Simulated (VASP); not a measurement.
Elastic constants (GPa) of a crystal from PBE GGA, VASP's PBE PAW potentials (set 64) (VASP):

```json
[
 {"": "xx", "xx": "65.3", "yy": "28.1", "zz": "28.1", "yz": "0.0", "xz": "0.0", "xy": "0.0"},
 {"": "yy", "xx": "28.1", "yy": "65.3", "zz": "28.1", "yz": "0.0", "xz": "0.0", "xy": "0.0"},
 {"": "zz", "xx": "28.1", "yy": "28.1", "zz": "65.3", "yz": "0.0", "xz": "0.0", "xy": "0.0"},
 {"": "yz", "xx": "0.0", "yy": "0.0", "zz": "0.0", "yz": "29.8", "xz": "0.0", "xy": "0.0"},
 {"": "xz", "xx": "0.0", "yy": "0.0", "zz": "0.0", "yz": "0.0", "xz": "29.8", "xy": "0.0"},
 {"": "xy", "xx": "0.0", "yy": "0.0", "zz": "0.0", "yz": "0.0", "xz": "0.0", "xy": "29.8"}
]
```

Finite-difference elastic constants of metals are sensitive to mesh and smearing; shear constants can be off by tens of GPa.

Question: Work out the Voigt, Reuss and Hill moduli, Young's modulus and Poisson's ratio.

Answer: All eigenvalues are positive (smallest 29.8 GPa), so the crystal is stable. K_V = (C11+C22+C33+2(C12+C13+C23))/9 = (195.9 + 2×84.3)/9 = 40.5 GPa; G_V = (195.9 − 84.3 + 3×89.4)/15 = 25.3 GPa. From the compliances, K_R = 40.5 GPa and G_R = 24.0 GPa. Hill: K = 40.5 GPa, G = 24.7 GPa, E = 9KG/(3K+G) = 61.5 GPa, ν = (3K−2G)/(2(3K+G)) = 0.247. K/G = 1.64, below Pugh's 1.75; universal anisotropy A^U = 0.27.

Question: With a density of 3.52 g/cm³, what are the mean sound speeds?

Answer: v_l = √((K+4G/3)/ρ) = 4.57 km/s and v_t = √(G/ρ) = 2.65 km/s. The crystal is Mg2Sn (antifluorite), cubic.

The compound is Mg2Sn in the antifluorite structure. It was relaxed first.
